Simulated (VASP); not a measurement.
Computed with revPBE GGA, VASP's PBE PAW potentials (set 64) (plane waves; VASP 6.6.1).

A VASP calculation is set up with these files.

**POSCAR**
```
HfS2
1.0
  1.7976665166  -3.1136495250   0.0000000000
  1.7976665166   3.1136495250   0.0000000000
  0.0000000000   0.0000000000   7.6524863479
Hf S
1 2
Cart
  0.0000000000   0.0000000000   0.0000000000
  1.7976665166   1.0378852508   1.4144589711
  1.7976665166  -1.0378852508   6.2380273768
```

### INCAR
```
SYSTEM=HfS2
PREC=Accurate; ENCUT=520; LREAL=.FALSE.
LASPH=.TRUE.
EDIFF=1E-7; NELM=100; ALGO=Normal
LMAXMIX=6
ISMEAR=0; SIGMA=0.05
GGA=RE
IBRION=2; NSW=30; ISIF=4
EDIFFG=-0.01
LWAVE=.FALSE.; LCHARG=.FALSE.
```

File KPOINTS:
```
kpoints
0
G
 7 7 3
```

POTCAR, in this order: Hf_pv S (PBE.64 set). Program: vasp_std.

Without a dispersion term in the relaxation, distances and binding between the weakly bound layers, chains or molecules are unreliable, and so is what depends on them.

### Question
Predict the energy per atom (σ→0).

### Answer

The energy per atom (σ→0) is -7.368 eV/atom.

**OSZICAR**
```
...
   7 F= -.22105093E+02 E0= -.22105093E+02  d E =-.147474E-01
       N       E                     dE             d eps       ncg     rms          rms(c)
DAV:   1    -0.221051223350E+02   -0.29541E-04   -0.46495E-03   600   0.374E-01    0.850E-02
DAV:   2    -0.221051301482E+02   -0.78132E-05   -0.22407E-04   628   0.970E-02    0.490E-02
DAV:   3    -0.221051283323E+02    0.18159E-05   -0.93698E-06   824   0.205E-02    0.189E-02
DAV:   4    -0.221051281850E+02    0.14727E-06   -0.22448E-06   747   0.843E-03    0.727E-03
DAV:   5    -0.221051282501E+02   -0.65096E-07   -0.24295E-07   634   0.313E-03
   8 F= -.22105128E+02 E0= -.22105128E+02  d E =-.354951E-04
```

The compound is HfS2 in the 1T layered structure. This cell is one point of a volume scan, at 0.94 of the reference volume. Symmetry was kept, so distortions that lower it aren't found.
